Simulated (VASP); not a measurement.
VASP runs on Sb (a7) share one base input (PBE GGA, plane waves, VASP's PBE PAW potentials (set 64)) and change the settings named in each case.

POSCAR:
```
Sb
7.9485320
  0.5000000000  -0.2674544180   0.0000000000
  0.5000000000   0.2674544180   0.0000000000
  0.3517284701   0.0000000000   0.4366845350
Sb
2
Cart
  0.3156285978  -0.0000000000   0.1019658389
  1.0420788723   0.0000000000   0.3347186960
```

**KPOINTS**
```
Automatic mesh
0
Gamma
9 9 10
0 0 0
```

**INCAR**
```
ALGO = Normal
EDIFF = 1E-6
ENCUT = 400
GGA = PE
ISIF = 2
ISMEAR = 1
LASPH = T
LCHARG = F
LMAXMIX = 4
LREAL = F
LWAVE = F
NELM = 100
PREC = Accurate
SIGMA = 0.1
SYSTEM = Sb
```

POTCAR, in this order: Sb (PBE.64 set). Program: vasp_std.

```csv
change,E(σ→0) (eV/atom),largest force (eV/Å),−TS (eV)
base run,-4.0890,0.656,0.0001
"ISMEAR = 0, NELECT = 9.5, SIGMA = 0.05",-5.8720,0.507,-0.0015
"ISMEAR = 0, NELECT = 9.9, SIGMA = 0.05",-4.4653,0.650,-0.0006
"ISMEAR = 0, NELECT = 9.98, SIGMA = 0.05",-4.1658,0.654,-0.0004
"ISMEAR = 0, NELECT = 10.02, SIGMA = 0.05",-4.0112,0.661,-0.0002
"ISMEAR = 0, NELECT = 10.1, SIGMA = 0.05",-3.6935,0.791,-0.0010
"ISMEAR = 0, NELECT = 10.5, SIGMA = 0.05",-2.0627,1.359,-0.0021
```
 Charged cells carry a uniform compensating background. Their total energies depend on the arbitrary zero of the potential, so the fall in energy as electrons are removed doesn't mean that the charged crystal is more stable. Unless said otherwise, spin-orbit coupling is left out, though it shifts the bands of the heavy elements here.

Left out are runs that ran out of time, are held back, or changed the cell or the kind of run, fixed moments of cells without a moment, rows past the twelfth, gaps on odd meshes, pressures of charged cells and columns that move by less than the noise.

The compound is Sb in a distorted a7 structure: the cell is strained and the atoms are shifted off their symmetric sites, which lowers the space group from R-3m to C2/m. The cell was not relaxed, so large forces remain on its atoms.
